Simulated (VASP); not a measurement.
# Driving VASP from ASE on HfO2

Do ASE scripts that read HfO2 from different structure formats give one answer, and do several routes find one equilibrium volume? All runs use PBE. Left out of this account: 1 further run (fields: a reference on another mesh). The start is a computed cell from the Materials Project.

Method: PBE; plane waves and PAW (Hf_pv, O), in VASP 6.6.1.

## (1) Set-up

The structure is tetragonal, space group P4_2/nmc (No. 137). The conventional cell has a = 3.558 Å, b = 3.558 Å, c = 5.172 Å, α = 90.00°, β = 90.00°, γ = 90.00°. Nearest to Hf lie 8 O at 2.05 to 2.37 Å. O has 4 Hf at 2.05 to 2.37 Å nearest. Farther neighbours and most contacts between anions are not listed.

As a file:

```xyz
6
Lattice="3.5580 0.0000 0.0000 0.0000 3.5580 0.0000 0.0000 0.0000 5.1719" Properties=species:S:1:pos:R:3 pbc="T T T"
Hf    1.7790    1.7790    2.5859
Hf    0.0000    0.0000    0.0000
O     0.0000    1.7790    3.6059
O     1.7790    0.0000    4.1519
O     1.7790    0.0000    1.5660
O     0.0000    1.7790    1.0199
```

## (2) Total energy, forces and stress (PBE, through ASE)

A single point through ASE, with the structure typed into the script.

Contents of run.py:

```python
import numpy as np
from ase.calculators.vasp import Vasp
from ase import Atoms
from ase.dft.bandgap import bandgap

atoms = Atoms(['Hf', 'Hf', 'O', 'O', 'O', 'O'],
              cell=[[3.55801933, 0.0, 0.0], [0.0, 3.55801933, 0.0], [0.0, 0.0, 5.17186121]],
              scaled_positions=[[0.5, 0.5, 0.5], [0.0, 0.0, 0.0], [0.0, 0.5, 0.69720788], [0.5, 0.0, 0.80279212], [0.5, 0.0, 0.30279212], [0.0, 0.5, 0.19720788]],
              pbc=True)

calc = Vasp(
    xc='pbe',
    pp='PBE',
    prec='Accurate',
    encut=520,
    ediff=1e-06,
    nelm=100,
    ismear=-1,
    sigma=0.05,
    lreal=False,
    algo='Normal',
    nbands=28,
    lasph=True,
    lorbit=11,
    lwave=False,
    lcharg=False,
    kpar=4,
    isif=2,
    pp_version='64',
    setups={'Hf': '_pv', 'O': ''},
    kpts=(7, 7, 5),
    gamma=True,
    txt='vasp.out',
)
atoms.calc = calc

print("energy (eV):", round(atoms.get_potential_energy(), 6))
print("Fermi level (eV):", round(calc.get_fermi_level(), 4))
print("forces (eV/A):")
print(np.round(atoms.get_forces(), 4))
print("stress (GPa, Voigt, tension positive):", np.round(atoms.get_stress() * 160.21766, 3))
gap, p1, p2 = bandgap(calc, direct=False)
print("gap on the mesh (eV):", round(gap, 4))
```

The projector-augmented-wave data sets are Hf_pv and O (PBE family, release 64).

On the command line:

```bash
$ export ASE_VASP_COMMAND="mpirun -np 4 vasp_std"
$ python run.py
```

The log of the run:

```text
energy (eV): -60.665523
Fermi level (eV): 4.7134
forces (eV/A):
[[-0.      0.      0.    ]
 [ 0.      0.      0.    ]
 [ 0.      0.      0.0992]
 [ 0.      0.     -0.0992]
 [ 0.     -0.     -0.0992]
 [ 0.      0.      0.0992]]
stress (GPa, Voigt, tension positive): [-6.794 -6.794 -5.995 -0.    -0.    -0.   ]
gap on the mesh (eV): 4.7628
```

The job ended after 13 s (4 MPI ranks of Intel Xeon Platinum 8488C (Sapphire Rapids), shared host; peak memory 0.78 GiB).

The logs omit lines about the potential files and the build; timing stands in the text.

ASE turned this into the INCAR:

```
ENCUT = 520.000000
SIGMA = 0.050000
EDIFF = 1.00e-06
ALGO = Normal
GGA = PE
PREC = Accurate
ISIF = 2
ISMEAR = -1
KPAR = 4
LORBIT = 11
NBANDS = 28
NELM = 100
LASPH = .TRUE.
LCHARG = .FALSE.
LWAVE = .FALSE.
LREAL = .FALSE.
```

ASE turned this into the KPOINTS:

```
KPOINTS created by Atomic Simulation Environment
0
Gamma
7 7 5
0 0 0
```

vasp.out:

```text
[banner, memory and clock lines left out]
running    4 mpi-ranks, on    1 nodes
 distrk:  each k-point on    1 cores,    4 groups
 distr:  one band on    1 cores,    1 groups

 POSCAR found type information on POSCAR HfO
 POSCAR found :  2 types and       6 ions
 LDA part: xc-table for (Slater+PW92), standard interpolation
 POSCAR, INCAR and KPOINTS ok, starting setup
 FFT: planning ... GRIDC
 FFT: planning ... GRID_SOFT
 FFT: planning ... GRID
 WAVECAR not read
 entering main loop
       N       E                     dE             d eps       ncg     rms          rms(c)
DAV:   1     0.258474441875E+03    0.25847E+03   -0.25545E+04  1680   0.157E+03
DAV:   2    -0.579093740546E+02   -0.31638E+03   -0.30662E+03  2100   0.384E+02
DAV:   3    -0.716022645255E+02   -0.13693E+02   -0.13649E+02  2028   0.746E+01
DAV:   4    -0.717348222392E+02   -0.13256E+00   -0.13246E+00  2200   0.809E+00
DAV:   5    -0.717359290384E+02   -0.11068E-02   -0.11067E-02  2112   0.694E-01    0.748E+01
DAV:   6    -0.608255496022E+02    0.10910E+02   -0.58474E+01  1900   0.422E+01    0.624E+01
DAV:   7    -0.606913891894E+02    0.13416E+00   -0.23701E+00  2044   0.105E+01    0.364E+01
DAV:   8    -0.606824451360E+02    0.89441E-02   -0.22946E-01  2060   0.392E+00    0.667E+00
DAV:   9    -0.606659701308E+02    0.16475E-01   -0.70319E-02  1884   0.179E+00    0.260E+00
DAV:  10    -0.606654274396E+02    0.54269E-03   -0.71678E-03  2120   0.564E-01    0.770E-02
DAV:  11    -0.606654901617E+02   -0.62722E-04   -0.46137E-04  2076   0.143E-01    0.137E-01
DAV:  12    -0.606655206991E+02   -0.30537E-04   -0.50320E-05  2116   0.431E-02    0.116E-01
DAV:  13    -0.606655230826E+02   -0.23835E-05   -0.22523E-06  1688   0.108E-02    0.527E-03
DAV:  14    -0.606655234862E+02   -0.40362E-06   -0.34835E-07  1180   0.393E-03
   1 F= -.60665523E+02 E0= -.60665523E+02  d E =-.973849E-11
```

Parts of OUTCAR (step 2):

```text
ion  position               nearest neighbor table
   1  0.500  0.500  0.500-   3 2.05   5 2.05   5 2.05   3 2.05   4 2.37   4 2.37   6 2.37   6 2.37
                             2 3.61   2 3.61   2 3.61   2 3.61   2 3.61   2 3.61   2 3.61   2 3.61
   2  0.000  0.000  0.000-   4 2.05   6 2.05   6 2.05   4 2.05   3 2.37   5 2.37   3 2.37   5 2.37
                             1 3.61   1 3.61   1 3.61   1 3.61   1 3.61   1 3.61   1 3.61   1 3.61
   3  0.000  0.500  0.697-   1 2.05   1 2.05   2 2.37   2 2.37
   4  0.500  0.000  0.803-   2 2.05   2 2.05   1 2.37   1 2.37
   5  0.500  0.000  0.303-   1 2.05   1 2.05   2 2.37   2 2.37
   6  0.000  0.500  0.197-   2 2.05   2 2.05   1 2.37   1 2.37

  LATTYP: Found a simple tetragonal cell.
 ALAT       =     3.5580193300
 C/A-ratio  =     1.4535787275

 Subroutine GETGRP returns: Found 16 space group operations
 (whereof  8 operations were pure point group operations)

The static configuration has the point symmetry D_2d.
 The point group associated with its full space group is D_4h.

 Found     30 irreducible k-points:

   k-points           NKPTS =     30   k-points in BZ     NKDIM =     30   number of bands    NBANDS=     28

   dimension x,y,z NGX =    28 NGY =   28 NGZ =   40
   dimension x,y,z NGXF=    56 NGYF=   56 NGZF=   80

   ENCUT  =  520.0 eV  38.22 Ry    6.18 a.u.   6.62  6.62  9.62*2*pi/ulx,y,z

   NELECT =      44.0000    total number of electrons

 k-points in reciprocal lattice and weights: KPOINTS created by Atomic Simulation Env
   0.00000000  0.00000000  0.00000000       0.004
   0.14285714  0.00000000  0.00000000       0.016
   0.28571429  0.00000000  0.00000000       0.016
   0.42857143  0.00000000  0.00000000       0.016
   0.14285714  0.14285714  0.00000000       0.016
   0.28571429  0.14285714  0.00000000       0.033
   0.42857143  0.14285714  0.00000000       0.033
   0.28571429  0.28571429  0.00000000       0.016
   0.42857143  0.28571429  0.00000000       0.033
[...]
0.42857143  0.28571429  0.40000000       0.065
   0.42857143  0.42857143  0.40000000       0.033

 average (electrostatic) potential at core
       1 -37.2103       2 -37.2103       3 -69.7950       4 -69.7950       5 -69.7950
       6 -69.7950

 E-fermi :   4.7134

 k-point     1 :       0.0000    0.0000    0.0000
  band No.  band energies     occupation
    ...
     18       2.2181      2.00000
     19       2.8235      2.00000
     20       3.3955      2.00000
     21       3.4397      2.00000
     22       3.4397      2.00000
     23       8.2739      0.00000
     24       8.2774      0.00000
     25       9.5237      0.00000
     26       9.7325      0.00000
     27      10.0711      0.00000
    ...

 k-point     2 :       0.1429    0.0000    0.0000
  band No.  band energies     occupation
    ...
     18       2.0643      2.00000
     19       2.8290      2.00000
     20       3.0572      2.00000
     21       3.2969      2.00000
     22       3.4368      2.00000
     23       8.5080      0.00000
     24       8.6256      0.00000
     25       9.4506      0.00000
     26       9.7254      0.00000
     27      10.5475      0.00000
    ...

 k-point     3 :       0.2857    0.0000    0.0000
  band No.  band energies     occupation
    ...
     18       1.5400      2.00000
     19       2.2855      2.00000
     20       2.7297      2.00000
     21       3.2292      2.00000
     22       3.4812      2.00000
     23       8.7467      0.00000
     24       9.0960      0.00000
     25       9.2416      0.00000
     26       9.7252      0.00000
     27      11.0952      0.00000
    ...

  Total        2.7763021      2.7763021      2.4499381      0.0000000      0.0000000      0.0000000
  in kB       67.9381695     67.9381695     59.9517991      0.0000000      0.0000000      0.0000000
  external PRESSURE =      65.2760460 kB  Pullay stress =       0.0000000 kB

  energy-cutoff  :      520.00
  volume of cell :       65.47
      direct lattice vectors                 reciprocal lattice vectors
     3.558019330  0.000000000  0.000000000     0.281055247  0.000000000  0.000000000
     0.000000000  3.558019330  0.000000000     0.000000000  0.281055247  0.000000000
     0.000000000  0.000000000  5.171861210     0.000000000  0.000000000  0.193353990

 POSITION                                       TOTAL-FORCE (eV/Angst)
 -----------------------------------------------------------------------------------
      1.77901      1.77901      2.58593        -0.000000      0.000000      0.000000
      0.00000      0.00000      0.00000         0.000000      0.000000      0.000000
      0.00000      1.77901      3.60586         0.000000      0.000000      0.099160
      1.77901      0.00000      4.15193         0.000000      0.000000     -0.099160
      1.77901      0.00000      1.56600         0.000000     -0.000000     -0.099160
      0.00000      1.77901      1.01993         0.000000      0.000000      0.099160
 -----------------------------------------------------------------------------------
    total drift:                                0.000000      0.000000      0.000000

  FREE ENERGIE OF THE ION-ELECTRON SYSTEM (eV)
  ---------------------------------------------------
  free  energy   TOTEN  =       -60.6655234862 eV

  energy  without entropy=      -60.6655234862  energy(sigma->0) =      -60.66552349

 total charge
# of ion       s       p       d       tot
------------------------------------------
    1        0.315   6.607   1.481   8.404
    2        0.315   6.607   1.481   8.404
    3        1.564   3.562   0.000   5.126
    4        1.564   3.562   0.000   5.126
    5        1.564   3.562   0.000   5.126
    6        1.564   3.562   0.000   5.126
--------------------------------------------------
tot          6.884  27.463   2.962  37.310

[... 3 further parts left out ...]
```

The gap is read on the k-mesh alone, so it is an upper bound where the band edges lie off the mesh. Harder data sets than Hf_pv exist (the GW ones), and pressures, volumes and forces can shift noticeably with them. At this level the cell is under a pressure of 6.5 GPa, so at these settings it is away from equilibrium.

Numbers from this step:

```yaml
electronic_steps: 14
electrons: 44
bands: 28
irreducible_k_points: 30
symmetry_operations: 16
free_energy_toten: -60.6655 eV
fermi_energy: 4.713 eV
pressure: 6.528 GPa
metallic: no
valence_top_at_k: 0, 0, 0.4
conduction_bottom_at_k: 0, 0, 0
least_direct_gap_at_k: 0, 0, 0
gap_on_the_k_mesh: 4.763 eV
least_direct_gap_on_the_k_mesh: 4.834 eV
```

Force by atom:

| atom | x (eV/Å) | y (eV/Å) | z (eV/Å) | size |
| --- | --- | --- | --- | --- |
| Hf1 | 0.0000 | 0.0000 | 0.0000 | 0.0000 |
| Hf2 | 0.0000 | 0.0000 | 0.0000 | 0.0000 |
| O3 | 0.0000 | 0.0000 | 0.0992 | 0.0992 |
| O4 | 0.0000 | 0.0000 | -0.0992 | 0.0992 |
| O5 | 0.0000 | 0.0000 | -0.0992 | 0.0992 |
| O6 | 0.0000 | 0.0000 | 0.0992 | 0.0992 |

The pressure is 6.53 GPa and the largest force 0.099 eV/Å, so the cell is not at a minimum at these settings.

## (3) A single point (PBE, through ASE)

The single point through ASE, with the structure read from a CIF with its space group. The mesh changes to 6×6×5, so this is no clean test of the format.

run.py: that of step 2 with these lines changed.

```diff
@@ -2,9 +2,6 @@
 from ase.calculators.vasp import Vasp
-from ase import Atoms
+from ase.io import read
 from ase.dft.bandgap import bandgap
 
-atoms = Atoms(['Hf', 'Hf', 'O', 'O', 'O', 'O'],
-              cell=[[3.55801933, 0.0, 0.0], [0.0, 3.55801933, 0.0], [0.0, 0.0, 5.17186121]],
-              scaled_positions=[[0.5, 0.5, 0.5], [0.0, 0.0, 0.0], [0.0, 0.5, 0.69720788], [0.5, 0.0, 0.80279212], [0.5, 0.0, 0.30279212], [0.0, 0.5, 0.19720788]],
-              pbc=True)
+atoms = read('HfO2.cif')
 
@@ -30,3 +27,3 @@
     setups={'Hf': '_pv', 'O': ''},
-    kpts=(7, 7, 5),
+    kpts=(6, 6, 5),
     gamma=True,
```

Contents of HfO2.cif:

```cif
data_HfO2
_cell_length_a 3.55801933
_cell_length_b 3.55801933
_cell_length_c 5.17186121
_cell_angle_alpha 90.00000000
_cell_angle_beta 90.00000000
_cell_angle_gamma 90.00000000
_space_group_name_H-M_alt 'P4_2/nmc'
_space_group_name_Hall 'P 4n 2n -1n'
_space_group_IT_number 137
loop_
_space_group_symop_operation_xyz
'x,y,z'
'-y+1/2,x+1/2,z+1/2'
'-x,-y,z'
'y+1/2,-x+1/2,z+1/2'
'x+1/2,-y+1/2,-z+1/2'
'-y,-x,-z'
'-x+1/2,y+1/2,-z+1/2'
'y,x,-z'
'-x+1/2,-y+1/2,-z+1/2'
'y,-x,-z'
'x+1/2,y+1/2,-z+1/2'
'-y,x,-z'
'-x,y,z'
'y+1/2,x+1/2,z+1/2'
'x,-y,z'
'-y+1/2,-x+1/2,z+1/2'
loop_
_atom_site_label
_atom_site_type_symbol
_atom_site_symmetry_multiplicity
_atom_site_Wyckoff_symbol
_atom_site_fract_x
_atom_site_fract_y
_atom_site_fract_z
_atom_site_occupancy
Hf1 Hf 2 a 0.5000000000 0.5000000000 0.5000000000 1
O1 O 4 d 0.0000000000 0.5000000000 0.6972078800 1
```

The log of the run:

```text
energy (eV): -60.665487
Fermi level (eV): 4.7249
forces (eV/A):
[[-0.      0.     -0.    ]
 [ 0.      0.     -0.    ]
 [-0.      0.      0.0992]
 [-0.      0.      0.0992]
 [-0.     -0.     -0.0992]
 [ 0.      0.     -0.0992]]
stress (GPa, Voigt, tension positive): [-6.794 -6.794 -5.996 -0.    -0.    -0.   ]
gap on the mesh (eV): 4.7628
```

It took 13 s on 4 MPI ranks; peak memory 0.78 GiB; 45 s of CPU time.

ASE turned this into the INCAR:

```
ENCUT = 520.000000
SIGMA = 0.050000
EDIFF = 1.00e-06
ALGO = Normal
GGA = PE
PREC = Accurate
ISIF = 2
ISMEAR = -1
KPAR = 4
LORBIT = 11
NBANDS = 28
NELM = 100
LASPH = .TRUE.
LCHARG = .FALSE.
LWAVE = .FALSE.
LREAL = .FALSE.
```

ASE turned this into the KPOINTS:

```
KPOINTS created by Atomic Simulation Environment
0
Gamma
6 6 5
0 0 0
```

VASP's own log, vasp.out:

```text
[... set-up lines as in an earlier step ...]
 entering main loop
       N       E                     dE             d eps       ncg     rms          rms(c)
DAV:   1     0.262557629449E+03    0.26256E+03   -0.25313E+04  1680   0.157E+03
DAV:   2    -0.577779776398E+02   -0.32034E+03   -0.31163E+03  2152   0.387E+02
DAV:   3    -0.716010981498E+02   -0.13823E+02   -0.13778E+02  1996   0.748E+01
DAV:   4    -0.717348220132E+02   -0.13372E+00   -0.13364E+00  2224   0.815E+00
DAV:   5    -0.717359237577E+02   -0.11017E-02   -0.11017E-02  2112   0.690E-01    0.748E+01
DAV:   6    -0.608222068658E+02    0.10914E+02   -0.58340E+01  1900   0.422E+01    0.623E+01
DAV:   7    -0.606908005602E+02    0.13141E+00   -0.24068E+00  2084   0.106E+01    0.363E+01
DAV:   8    -0.606829778556E+02    0.78227E-02   -0.23032E-01  2056   0.394E+00    0.674E+00
DAV:   9    -0.606660034626E+02    0.16974E-01   -0.74313E-02  1888   0.182E+00    0.262E+00
DAV:  10    -0.606653904087E+02    0.61305E-03   -0.74988E-03  2124   0.578E-01    0.723E-02
DAV:  11    -0.606654548807E+02   -0.64472E-04   -0.47934E-04  2048   0.146E-01    0.142E-01
DAV:  12    -0.606654846724E+02   -0.29792E-04   -0.53416E-05  2128   0.444E-02    0.133E-01
DAV:  13    -0.606654870031E+02   -0.23308E-05   -0.30688E-06  1888   0.123E-02    0.289E-03
DAV:  14    -0.606654874442E+02   -0.44105E-06   -0.33652E-07  1152   0.385E-03
   1 F= -.60665487E+02 E0= -.60665487E+02  d E =-.860048E-11
```

Parts of OUTCAR (step 3):

```text
 Found     30 irreducible k-points:

   NELECT =      44.0000    total number of electrons

 E-fermi :   4.7249

 k-point     2 :       0.1667    0.0000    0.0000
  band No.  band energies     occupation
    ...
     18       2.0033      2.00000
     19       2.8212      2.00000
     20       2.9395      2.00000
     21       3.2720      2.00000
     22       3.4473      2.00000
     23       8.5679      0.00000
     24       8.7282      0.00000
     25       9.4055      0.00000
     26       9.7240      0.00000
     27      10.7053      0.00000
    ...

 k-point     3 :       0.3333    0.0000    0.0000
  band No.  band energies     occupation
    ...
     18       1.3052      2.00000
     19       2.0319      2.00000
     20       2.6552      2.00000
     21       3.2421      2.00000
     22       3.4794      2.00000
     23       8.7405      0.00000
     24       8.9687      0.00000
     25       9.4064      0.00000
     26       9.7290      0.00000
     27      10.9667      0.00000
    ...

  Total        2.7761897      2.7761897      2.4501950      0.0000000      0.0000000      0.0000000
  in kB       67.9354191     67.9354191     59.9580861      0.0000000      0.0000000      0.0000000
  external PRESSURE =      65.2763081 kB  Pullay stress =       0.0000000 kB

 POSITION                                       TOTAL-FORCE (eV/Angst)
 -----------------------------------------------------------------------------------
      1.77901      1.77901      2.58593        -0.000000      0.000000     -0.000000
      0.00000      0.00000      0.00000         0.000000      0.000000     -0.000000
      0.00000      1.77901      3.60586        -0.000000      0.000000      0.099205
      0.00000      1.77901      1.01993        -0.000000      0.000000      0.099205
      1.77901      0.00000      4.15193        -0.000000     -0.000000     -0.099205
      1.77901      0.00000      1.56600         0.000000      0.000000     -0.099205
 -----------------------------------------------------------------------------------
    total drift:                                0.000000      0.000000      0.000000

  FREE ENERGIE OF THE ION-ELECTRON SYSTEM (eV)
  ---------------------------------------------------
  free  energy   TOTEN  =       -60.6654874442 eV

  energy  without entropy=      -60.6654874442  energy(sigma->0) =      -60.66548744

 total charge
# of ion       s       p       d       tot
------------------------------------------
    1        0.315   6.607   1.481   8.404
    2        0.315   6.607   1.481   8.404
    3        1.564   3.562   0.000   5.126
    4        1.564   3.562   0.000   5.126
    5        1.564   3.562   0.000   5.126
    6        1.564   3.562   0.000   5.126
--------------------------------------------------
tot          6.885  27.463   2.962  37.310

[... 9 parts as in an earlier step ...]

[... 5 further parts left out ...]
```

This step gave:

- Fermi energy: 4.725 eV

Force by atom:

| atom | x (eV/Å) | y (eV/Å) | z (eV/Å) | size |
| --- | --- | --- | --- | --- |
| Hf1 | 0.0000 | 0.0000 | 0.0000 | 0.0000 |
| Hf2 | 0.0000 | 0.0000 | 0.0000 | 0.0000 |
| O3 | 0.0000 | 0.0000 | 0.0992 | 0.0992 |
| O4 | 0.0000 | 0.0000 | 0.0992 | 0.0992 |
| O5 | 0.0000 | 0.0000 | -0.0992 | 0.0992 |
| O6 | 0.0000 | 0.0000 | -0.0992 | 0.0992 |

The energy lies +0.01 meV an atom from the first script, on another mesh.

(Part 1 of 3 ends here.)

[Lines on the potential files, build, host, timing and source positions are cut from VASP's logs without a mark.]

[Logs are printed without paths, hosts, clocks, repeated set-up lines and the standing remarks that a program may print on its own settings, such as how far it seeks lower states.]

[Hosts, paths, dates, database ids (printed as entryN), source tags and the programs' standing remarks are cut or masked in the printed files.]

[A measured line is paired with the nearest computed mode of its activity, which favours agreement.]

[In band tables of VASP the shares of atoms and orbitals are scaled to a sum of 1 inside the atoms' spheres.]
